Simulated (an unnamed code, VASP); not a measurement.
**Cross-check of C ((10,0) graphene nanotube bundle) between VASP and the unnamed code**

One calculation is typed for both programs; each brings its own data sets. How far apart do they land? The cell is taken from a series of runs on this material, whose earlier steps may have relaxed, scaled, displaced or heated it; both programs get it as it stands.

Main program and level: unnamed code; plane waves, with VASP 6.6.1 beside it; PBE with D3(BJ).

## Step 1: Starting point

The cell holds 200 atoms: 200 C. Its edges and angles: a = 11.130 Å, b = 11.130 Å, c = 21.304 Å, α = 90.0°, β = 90.0°, γ = 120.0°. It derives from C (graphene). As first built, before any earlier steps moved the atoms or strained the cell (in the runner's words): graphene sheet (a = 2.46 A) rolled into an (10,0) tube of diameter 7.83 A, 5 periods, hexagonal bundle with 3.3 A between walls; every coordinate displaced by a Gaussian of 0.03 A. The structure's axis is c.

## Step 2: VASP: single point, PBE with D3(BJ)

A single point takes one fixed geometry, so differences don't come from the geometry; what else differs is listed under the comparison.

Lines of VASP's logs that name or quote its potential files are left out.

The input, INCAR:

```
SYSTEM = C
PREC = Accurate
ENCUT = 600
EDIFF = 1E-06
NELM = 120
ISMEAR = -1
SIGMA = 0.025
LREAL = Auto
ALGO = Normal
GGA = PE
IVDW = 12
NBANDS = 540
LORBIT = 11
LWAVE = .FALSE.
LCHARG = .FALSE.
ISIF = 2
LASPH = .TRUE.
GGA_COMPAT = .FALSE.
EFERMI = MIDGAP
```

The input, POSCAR:

```
C
1.0
   11.1304230000      0.0000000000      0.0000000000
   -5.5652120000      9.6392290000      0.0000000000
    0.0000000000      0.0000000000     21.3042250000
C
200
Direct
    0.3538290000      0.0018370000      0.0670520000
    0.3947630000      0.1200380000      0.0305810000
    0.4097410000      0.2374960000      0.0659960000
    0.3691340000      0.3276430000      0.0316900000
    0.3958900000      0.1294480000      0.1683160000
    0.4033630000      0.2396210000      0.1341220000
    0.3019030000      0.3852140000      0.0689020000
    0.2078780000      0.4072040000      0.0334640000
    0.3675980000      0.3279580000      0.1686780000
    0.2986650000      0.3816990000      0.1334110000
    0.0811760000      0.3806390000      0.0659150000
    0.9542320000      0.3266780000      0.0342250000
    0.2003300000      0.4072660000      0.1675420000
    0.0860220000      0.3893530000      0.1313680000
    0.8407120000      0.2419900000      0.0656540000
    0.7268560000      0.1261210000      0.0334690000
    0.9560480000      0.3247260000      0.1666380000
    0.8401260000      0.2415880000      0.1352340000
    0.6547180000      0.0012600000      0.0683520000
    0.6047350000      0.8751090000      0.0338900000
    0.7300460000      0.1262040000      0.1650180000
    0.6482640000      0.0029650000      0.1322130000
    0.6005000000      0.7671130000      0.0693610000
    0.6287450000      0.6668140000      0.0325870000
    0.6058540000      0.8762960000      0.1672630000
    0.6004350000      0.7642180000      0.1334930000
    0.7003990000      0.6138370000      0.0667670000
    0.8000960000      0.5992800000      0.0333940000
    0.6322460000      0.6754800000      0.1664440000
    0.6981660000      0.6187660000      0.1346460000
[... 164 atom lines left out ...]
    0.1689680000      0.7630750000      0.8683450000
    0.2691300000      0.8741180000      0.8303970000
    0.0412950000      0.6702880000      0.9674630000
    0.1645390000      0.7603800000      0.9319460000
    0.2736030000      0.8758550000      0.9662080000
    0.3495070000      0.0004500000      0.9331330000
```

The input, KPOINTS:

```
Automatic mesh
0
Gamma
1 1 1
0 0 0
```

The projector-augmented-wave data sets are C (PBE family, release 64).

On the command line:

```bash
$ export OMP_NUM_THREADS=4
$ mpirun -np 1 vasp_gam
```

Output:

```text
[banner, memory and clock lines left out]
running    1 mpi-ranks, on    1 nodes
[...]
Offloading initialized ...    1 GPUs detected
[...]
LDA part: xc-table for (Slater+PW92), standard interpolation
 POSCAR, INCAR and KPOINTS ok, starting setup
[...]
entering main loop
       N       E                     dE             d eps       ncg     rms          rms(c)
DAV:   1     0.778992387134E+04    0.77899E+04   -0.47363E+05  1096   0.160E+03
DAV:   2    -0.945605514818E+03   -0.87355E+04   -0.82456E+04  1608   0.358E+02
DAV:   3    -0.190418583933E+04   -0.95858E+03   -0.94399E+03  1280   0.122E+02
DAV:   4    -0.193568131930E+04   -0.31495E+02   -0.31359E+02  1336   0.243E+01
[...]
DAV:  17    -0.180479368221E+04   -0.39768E-05   -0.26244E-06   976   0.275E-03    0.191E-03
DAV:  18    -0.180479368353E+04   -0.13212E-05   -0.67258E-07   816   0.132E-03    0.907E-04
DAV:  19    -0.180479368408E+04   -0.54837E-06   -0.20487E-07   768   0.757E-04
   1 F= -.18289693E+04 E0= -.18289693E+04  d E =-.355853E-04
```

Hardware: 1 × NVIDIA H100 80GB HBM3 (shared with other runs) with 1 MPI rank × 4 threads of AMD EPYC 7R13 (Zen 3), shared host.

Parts of OUTCAR (step 2):

```text
  FREE ENERGIE OF THE ION-ELECTRON SYSTEM (eV)
  ---------------------------------------------------
  free  energy   TOTEN  =     -1828.9693075190 eV

  energy  without entropy=    -1828.9692719336  energy(sigma->0) =    -1828.96928973
```

The run ends at a pressure of 5.58 GPa, with forces up to 8.4 eV/Å.

## Step 3: unnamed code: single point, PBE with D3(BJ)

The unnamed code runs on its default PAW (the set named soft_2) files.

The same cell, functional, mesh and smearing now go to the unnamed code, which takes its cutoff from its data sets.

The input, input.yaml:

```yaml
crystal:
  lattice:
    - [11.130423200121252, 0.0, 0.0]
    - [-5.565211600060623, 9.639229246176692, 0.0]
    - [0.0, 0.0, 21.304224933097192]
  atoms:
    - { symbol: C, position: [0.35382899034540716, 0.0018369349253721818, 0.06705194145364582] }
    - { symbol: C, position: [0.3947631773732139, 0.12003839142735107, 0.030581044295801624] }
    - { symbol: C, position: [0.40974127926017356, 0.237495848084234, 0.06599569321664522] }
    - { symbol: C, position: [0.3691335503305867, 0.32764267037449213, 0.0316900649424909] }
    - { symbol: C, position: [0.3958896592357866, 0.12944817859909027, 0.16831567051677] }
    - { symbol: C, position: [0.40336309720925445, 0.2396214605025823, 0.13412241942594555] }
    - { symbol: C, position: [0.30190321335979786, 0.38521403798736376, 0.06890196225482827] }
    - { symbol: C, position: [0.20787823555097842, 0.40720362638601204, 0.033464363568359974] }
    - { symbol: C, position: [0.3675979082418635, 0.32795823783403294, 0.16867782185324862] }
    - { symbol: C, position: [0.2986654157087225, 0.3816992801210937, 0.13341134457225723] }
    - { symbol: C, position: [0.08117587129609809, 0.3806393997896249, 0.06591453618312308] }
    - { symbol: C, position: [0.954232308136994, 0.32667785245094644, 0.034225040989722386] }
    - { symbol: C, position: [0.20033035491522225, 0.4072655291195928, 0.1675420298981776] }
    - { symbol: C, position: [0.08602188041314623, 0.3893534358969933, 0.13136774193626752] }
    - { symbol: C, position: [0.8407122550519663, 0.24198987251010337, 0.06565399677987571] }
    - { symbol: C, position: [0.7268561957786496, 0.12612066108066267, 0.03346918089774301] }
    - { symbol: C, position: [0.9560476509167245, 0.32472579793823014, 0.16663801726452146] }
    - { symbol: C, position: [0.8401258011916851, 0.2415883125793854, 0.13523404451689178] }
    - { symbol: C, position: [0.6547180512999603, 0.0012595059797630426, 0.06835173324743811] }
    - { symbol: C, position: [0.6047349834405243, 0.8751091126879045, 0.033890382375378114] }
    - { symbol: C, position: [0.7300462061274334, 0.12620396410616366, 0.16501771580229607] }
    - { symbol: C, position: [0.6482640774829033, 0.002964512472498055, 0.13221311351736317] }
    - { symbol: C, position: [0.6004999002176472, 0.7671128599080498, 0.06936056578790681] }
    - { symbol: C, position: [0.6287450735143275, 0.6668137958089114, 0.03258741048687422] }
    - { symbol: C, position: [0.6058542193062922, 0.8762959802256697, 0.16726320922682325] }
    - { symbol: C, position: [0.6004347283038397, 0.7642175238785462, 0.13349302819920122] }
    - { symbol: C, position: [0.7003989677578174, 0.6138365684964665, 0.06676662705630097] }
    - { symbol: C, position: [0.8000957769918171, 0.5992804153579457, 0.0333938511327816] }
    - { symbol: C, position: [0.6322455738054736, 0.6754798859783827, 0.16644405789602532] }
    - { symbol: C, position: [0.6981663864028477, 0.6187664528800313, 0.13464575308100005] }
    - { symbol: C, position: [0.9151895265152566, 0.6161352928159051, 0.06568597026358539] }
    - { symbol: C, position: [0.04258660969943992, 0.6710715450805143, 0.032194920185800925] }
    - { symbol: C, position: [0.7985992162612755, 0.5950543660738757, 0.16524901155312563] }
    - { symbol: C, position: [0.9163805115708273, 0.6119897030708482, 0.134852753701375] }
    - { symbol: C, position: [0.16349548538350125, 0.7585144442443165, 0.06536412477162705] }
    - { symbol: C, position: [0.2747710943694511, 0.8735381714243401, 0.03185892372806818] }
    - { symbol: C, position: [0.04516899649579906, 0.6715157449970502, 0.16736702309244003] }
    - { symbol: C, position: [0.16649145383012107, 0.7597108999615082, 0.13540860123978957] }
    - { symbol: C, position: [0.27367080461371507, 0.8746710636276944, 0.16659262226605442] }
    - { symbol: C, position: [0.3538070221704285, 0.0017656888774422632, 0.13247140152744583] }
    - { symbol: C, position: [0.35285550066257193, 0.9992616925799004, 0.2666778626998006] }
    - { symbol: C, position: [0.39840307423752097, 0.12869230245142865, 0.23432946661986587] }
    - { symbol: C, position: [0.4033585919323548, 0.2428216081147236, 0.2674437837553505] }
    - { symbol: C, position: [0.36828170070469046, 0.3292545875736854, 0.23228706101976737] }
    - { symbol: C, position: [0.40734096451249235, 0.1310726191169023, 0.36663998925719254] }
    - { symbol: C, position: [0.3998746726314515, 0.23822264556159017, 0.3342632647622975] }
    - { symbol: C, position: [0.303183760004326, 0.3863465493796456, 0.2674289270550731] }
    - { symbol: C, position: [0.20487571752102335, 0.4033678408528279, 0.2342074550097085] }
    - { symbol: C, position: [0.36920564799413347, 0.3247642159477066, 0.3647634839578095] }
    - { symbol: C, position: [0.3096620122313143, 0.39437990196989336, 0.3347106979183807] }
    - { symbol: C, position: [0.08895662561868624, 0.3914581770666267, 0.266744728893699] }
[... 45 lines left out ...]
    - { symbol: C, position: [0.7326016001924829, 0.13175093233915128, 0.43398043062581176] }
    - { symbol: C, position: [0.959713207811265, 0.3279044334290576, 0.5672801233791913] }
    - { symbol: C, position: [0.8352721263647671, 0.2383852328171578, 0.5347021966870259] }
    - { symbol: C, position: [0.6513807413213178, 0.9976983933042808, 0.46338772096484077] }
    - { symbol: C, position: [0.6012488513578066, 0.8752385813964948, 0.43284958018500375] }
    - { symbol: C, position: [0.7306631947525929, 0.12099170263893026, 0.5669076951357909] }
    - { symbol: C, position: [0.6491061559483969, 0.9956280660699043, 0.5331434804848164] }
    - { symbol: C, position: [0.5957821157834896, 0.7646703244183088, 0.4674334769015952] }
    - { symbol: C, position: [0.6250529683776386, 0.6697447422559255, 0.4352175557940133] }
    - { symbol: C, position: [0.6054739083178465, 0.8793101395852663, 0.5660080171078922] }
    - { symbol: C, position: [0.5992521546872632, 0.7597437024871633, 0.5355057800365629] }
    - { symbol: C, position: [0.6964003446309713, 0.6110693452446021, 0.46346387900861435] }
    - { symbol: C, position: [0.7886517611231364, 0.5885631771705707, 0.4343399069696747] }
    - { symbol: C, position: [0.6286477337931303, 0.669185427006628, 0.5655763950398098] }
    - { symbol: C, position: [0.6999952493755565, 0.6138535454119219, 0.5326988818881052] }
    - { symbol: C, position: [0.9172032985131596, 0.6141582248349261, 0.46678878191841083] }
    - { symbol: C, position: [0.04213210884537135, 0.6672450631837565, 0.43373620651287764] }
    - { symbol: C, position: [0.7993600303100338, 0.595814243390215, 0.5658767991558273] }
    - { symbol: C, position: [0.9176412873526141, 0.617848391482484, 0.5352481763042731] }
    - { symbol: C, position: [0.17080847976130567, 0.7652258131685085, 0.46805806946938466] }
    - { symbol: C, position: [0.2698695052335017, 0.8732459541720746, 0.4338962498625521] }
    - { symbol: C, position: [0.03714008250495773, 0.6664631537115541, 0.5655072013212478] }
    - { symbol: C, position: [0.16502216838820202, 0.7595196792568674, 0.5310797422493194] }
    - { symbol: C, position: [0.2734991782691429, 0.8758364253291276, 0.566038959855615] }
    - { symbol: C, position: [0.3510884871616652, 0.008190250395806929, 0.5342073998738097] }
    - { symbol: C, position: [0.3488046854654313, 0.9989096806708019, 0.6657484305525031] }
    - { symbol: C, position: [0.4009303323594237, 0.12733319120439454, 0.6311590461955895] }
    - { symbol: C, position: [0.40547331644027157, 0.23563216569124534, 0.6664408506280732] }
    - { symbol: C, position: [0.3739277322091652, 0.3335418685091284, 0.6319649937971977] }
    - { symbol: C, position: [0.39703690559932947, 0.12630452064572617, 0.7676604402779482] }
    - { symbol: C, position: [0.4077373877443742, 0.24228028862686043, 0.7346983873739903] }
    - { symbol: C, position: [0.29626857975934806, 0.38298156723744486, 0.665748954555592] }
    - { symbol: C, position: [0.2001492417304683, 0.4013545243409015, 0.6343582597652723] }
    - { symbol: C, position: [0.372181277289907, 0.32787216221182397, 0.7649767237775543] }
    - { symbol: C, position: [0.29827241551455363, 0.3856978005833267, 0.7363375012841458] }
    - { symbol: C, position: [0.08913963667236417, 0.39107365680353495, 0.6673536842391932] }
    - { symbol: C, position: [0.9530330017025862, 0.3283401132020402, 0.633185828714091] }
    - { symbol: C, position: [0.20331722555477322, 0.4037367033282929, 0.7665644217038625] }
    - { symbol: C, position: [0.08042511976066204, 0.3831618097255191, 0.7352051676898888] }
    - { symbol: C, position: [0.8318436293258673, 0.23683257323726584, 0.6658523281394632] }
    - { symbol: C, position: [0.7312568315536512, 0.12448159019004527, 0.6323138586066073] }
    - { symbol: C, position: [0.9556896821372252, 0.3274698287839289, 0.7672878206214399] }
    - { symbol: C, position: [0.8330321926376446, 0.23923589011030114, 0.7366656345328019] }
    - { symbol: C, position: [0.6459195094166442, 0.00012192489893459272, 0.6663119488054459] }
    - { symbol: C, position: [0.6047882872850889, 0.8743028823991614, 0.6338453077372261] }
    - { symbol: C, position: [0.723812273290172, 0.12163975233219174, 0.7668638388105877] }
    - { symbol: C, position: [0.6470637626656075, 0.002563223866477635, 0.7327409430202644] }
    - { symbol: C, position: [0.596582789484991, 0.7606153116633384, 0.6673665016787382] }
    - { symbol: C, position: [0.6313775109912517, 0.6722856147077246, 0.6316571394340161] }
    - { symbol: C, position: [0.5987116347080852, 0.8724169224317022, 0.7655989788687627] }
    - { symbol: C, position: [0.5934254782852503, 0.765805773185778, 0.7303128311003431] }
    - { symbol: C, position: [0.7024288035842393, 0.6170611709872023, 0.6698984431787264] }
    - { symbol: C, position: [0.7946156545126125, 0.5906493398333461, 0.6345434590033512] }
    - { symbol: C, position: [0.6308100013809544, 0.6712373855644213, 0.7655108193651714] }
    - { symbol: C, position: [0.6945030069386976, 0.6109916205352752, 0.7325718386269677] }
    - { symbol: C, position: [0.9183370496793156, 0.616841224126428, 0.6655854032202315] }
    - { symbol: C, position: [0.040406107631238, 0.6695088793069762, 0.6355076135042127] }
    - { symbol: C, position: [0.8018590917431917, 0.5909940088483389, 0.7678601444682843] }
    - { symbol: C, position: [0.9140494722144972, 0.6151902227378818, 0.7335798972090755] }
    - { symbol: C, position: [0.1643711427761165, 0.7613357657761086, 0.6666487017575732] }
    - { symbol: C, position: [0.2755220491735305, 0.8760819433454539, 0.635093252625409] }
    - { symbol: C, position: [0.041971177962474425, 0.6732675963576384, 0.7634891209769841] }
    - { symbol: C, position: [0.16587590036412864, 0.7631588185056136, 0.7334764925091711] }
    - { symbol: C, position: [0.2728681156618387, 0.8789995213713001, 0.7665551623965474] }
    - { symbol: C, position: [0.3562388578176784, 0.0038353861590671623, 0.7341528103883804] }
    - { symbol: C, position: [0.3525631260046532, 0.003816253935982454, 0.8672452725318125] }
    - { symbol: C, position: [0.3997308394107156, 0.1290193732617432, 0.8305009801714887] }
    - { symbol: C, position: [0.40505501943056776, 0.23718448593926125, 0.8648604639030327] }
    - { symbol: C, position: [0.37552069345780636, 0.33952698573481815, 0.8344038693966276] }
    - { symbol: C, position: [0.3969933745286055, 0.1195144488602863, 0.9669088736983465] }
    - { symbol: C, position: [0.40178588543111504, 0.23756252346097945, 0.9343855238207699] }
    - { symbol: C, position: [0.30178762100522954, 0.38653113023444, 0.8662731346463377] }
    - { symbol: C, position: [0.19566706213890364, 0.4055618314313176, 0.8327053990988242] }
    - { symbol: C, position: [0.36964798399612964, 0.3272596117324136, 0.9675940310269623] }
    - { symbol: C, position: [0.30328473183925453, 0.38711414147954826, 0.9357269855870728] }
    - { symbol: C, position: [0.08788337573317247, 0.38647667471707275, 0.8670431996723031] }
    - { symbol: C, position: [0.9574618115654627, 0.33315965983547013, 0.8329557068843514] }
    - { symbol: C, position: [0.20359883468262094, 0.40425581957940837, 0.9653621475957754] }
    - { symbol: C, position: [0.08222743013355047, 0.3805790823315136, 0.9365336189619627] }
    - { symbol: C, position: [0.8362138259713194, 0.24053044314132027, 0.8675570917401709] }
    - { symbol: C, position: [0.7306667823437757, 0.12406040170221161, 0.8321035483050412] }
    - { symbol: C, position: [0.9536672785359811, 0.3304636359374981, 0.9690962732648964] }
    - { symbol: C, position: [0.8341357579033047, 0.23828824762106576, 0.9361396685916147] }
    - { symbol: C, position: [0.643973612056476, 0.9974373446036585, 0.8677339748805999] }
    - { symbol: C, position: [0.6015491885490526, 0.8743315583299581, 0.8331162420103759] }
    - { symbol: C, position: [0.7264555867885191, 0.12795968291931947, 0.9658607207109905] }
    - { symbol: C, position: [0.6471486280320476, 0.002284823631620172, 0.933049110568867] }
    - { symbol: C, position: [0.6017103577293837, 0.7634770482872147, 0.8684913670518357] }
    - { symbol: C, position: [0.6325405191127967, 0.6716122296464135, 0.8290052651642602] }
    - { symbol: C, position: [0.6042852523030063, 0.8792616104378771, 0.9656033544142316] }
    - { symbol: C, position: [0.5987640303559227, 0.7611124829123466, 0.9329084516089698] }
    - { symbol: C, position: [0.7008032857399898, 0.618488839656499, 0.8676182052885152] }
    - { symbol: C, position: [0.8020446468415092, 0.6018436077188064, 0.8338842074051589] }
    - { symbol: C, position: [0.6261335601525752, 0.6724108877635141, 0.9663562065641756] }
    - { symbol: C, position: [0.6937659123127912, 0.6120625854549363, 0.9329901863815849] }
    - { symbol: C, position: [0.9221481980035066, 0.6137040075901273, 0.8664041377295875] }
    - { symbol: C, position: [0.04543390492776334, 0.6711272653149064, 0.8341524285526571] }
    - { symbol: C, position: [0.7970237292092143, 0.5950511446873746, 0.9673915013910707] }
    - { symbol: C, position: [0.923996004269105, 0.6185021251259476, 0.9339088437090248] }
    - { symbol: C, position: [0.16896829700405652, 0.7630747036264406, 0.8683445575719388] }
    - { symbol: C, position: [0.2691298469748965, 0.8741175840119447, 0.8303965942658114] }
    - { symbol: C, position: [0.0412954830749062, 0.670288089806724, 0.9674628728806991] }
    - { symbol: C, position: [0.1645388884023824, 0.760379770435668, 0.9319459405566448] }
    - { symbol: C, position: [0.27360252990146455, 0.8758553388393069, 0.9662079862332829] }
    - { symbol: C, position: [0.34950703922760834, 0.0004497728113662246, 0.9331326218728301] }
kpoints:
  mp_grid:
    grid: [1, 1, 1]
hamiltonian:
  xc: pbe
  dispersion: d3bj
scf:
  occupations:
    method: fermi_dirac
    width: 0.025
output:
  forces: true
  stress: true
  eigenvalues: true
```

On the command line:

```bash
$ python series.py
```

This run, without the script's others, took 38 s on 4 threads of Arm Neoverse V2, shared host.

## Step 4: Differences

Known differences besides the potentials themselves: the unnamed code takes its cutoff from its data sets, VASP runs at 600 eV. Total energies have different zeros and are not compared.

The two programs side by side:

```
              quantity  unnamed  VASP  difference
        pressure (GPa)    5.57   5.58       -0.01
gap on the k mesh (eV)   0.522  0.520      +0.002
```

Forces on 10 of the 200 atoms, those with the largest forces and the largest differences (eV/Å; atoms numbered as in POSCAR):

```
atom         unnamed x, y, z            VASP x, y, z
 C15   -3.519, -3.288, 3.341   -3.533, -3.289, 3.357
 C49    -1.189, 2.306, 5.073    -1.184, 2.313, 5.090
 C71   -1.789, -0.046, 3.433   -1.781, -0.060, 3.458
 C96  -2.333, -5.405, -2.004  -2.344, -5.400, -2.002
C108    5.740, 0.009, -1.763   5.750, -0.004, -1.759
C120   1.358, -8.029, -1.967   1.366, -8.026, -1.968
C130   3.033, -0.689, -5.095   3.040, -0.677, -5.109
C135     0.491, 1.133, 2.512     0.481, 1.140, 2.538
C168     5.673, 0.392, 0.493     5.680, 0.403, 0.491
C192    0.644, 0.354, -2.445    0.659, 0.348, -2.469
```

The forces differ by 9.5 meV/Å r.m.s., which is 0.5 % of the r.m.s. force of 1.916 eV/Å (both taken over all components). A gap on the mesh is an upper bound, since the band edges may lie between its points. Where the cell holds vacuum, a pressure given here is an average over it and none of the material.

## Step 5: Results

| Property | Result |
| --- | --- |
| r.m.s. force difference (single point, PBE with D3(BJ)) | 0.49 % of the r.m.s. force |

**Reading.** The r.m.s. force difference is 0.49 % of the r.m.s. force (single point, PBE with D3(BJ)), within the 3 % picked in this series as the mark of a large difference. Such differences can come from data sets, numerical settings and the points named under the comparisons, not from the functional's error against experiment.

[Lines on the potential files, build, host, timing and source positions are cut from VASP's logs without a mark.]

[Logs are printed without paths, hosts, clocks, repeated set-up lines and the standing remarks that a program may print on its own settings, such as how far it seeks lower states.]

[Hosts, paths, dates, database ids (printed as entryN), source tags and the programs' standing remarks are cut or masked in the printed files.]

[VASP runs that did not converge can be left out without a line of their own.]
